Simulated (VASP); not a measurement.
VASP runs on NaF (rock salt) share one base input (PBE GGA, plane waves, VASP's PBE PAW potentials (set 64)) and change the settings named in each case.

**POSCAR**
```
NaF
2.3807460
  0.0000000000   0.9842099913   0.9659371474
  1.0000000000   0.0000000000   0.9659371474
  1.0000000000   0.9842099913   0.0000000000
Na F
1 1
Direct
  0.0000000000   0.0000000000   0.0000000000
  0.4860340000   0.5139660000   0.5139660000
```

File KPOINTS:
```
Automatic mesh
0
Gamma
9 9 9
0 0 0
```

INCAR:
```
# general
SYSTEM=NaF
PREC  =Accurate
ENCUT =520
LREAL =.False.
LASPH =.True.

# electronic loop
EDIFF =1E-6
NELM  =100
ALGO  =Normal

# smearing
ISMEAR=0
SIGMA =0.05

# functional
GGA   =PE

# ions
ISIF  =2

# output
LWAVE =.False.
LCHARG=.False.
```

POTCAR, in this order: Na_pv F (PBE.64 set). Program: vasp_std.

```json
[
 {"change": "base run", "irreducible k-points": "125"},
 {"change": "KPOINTS 5×5×5 Γ-centred mesh", "irreducible k-points": "27"},
 {"change": "KPOINTS 7×7×7 Γ-centred mesh", "irreducible k-points": "64"},
 {"change": "KPOINTS 10×10×10 Γ-centred mesh", "irreducible k-points": "171"},
 {"change": "KPOINTS 11×11×11 Γ-centred mesh", "irreducible k-points": "216"},
 {"change": "KPOINTS 14×14×14 Γ-centred mesh", "irreducible k-points": "428"},
 {"change": "KPOINTS 15×15×15 Γ-centred mesh", "irreducible k-points": "512"}
]
```

The compound is NaF in the rock salt structure. The cell was not relaxed at this level: it is strained from cubic to face-centred orthorhombic, and the F atom is displaced from its ideal site. This lowers the symmetry to Fmm2, so the meshes have more irreducible k-points than in ideal rock salt.
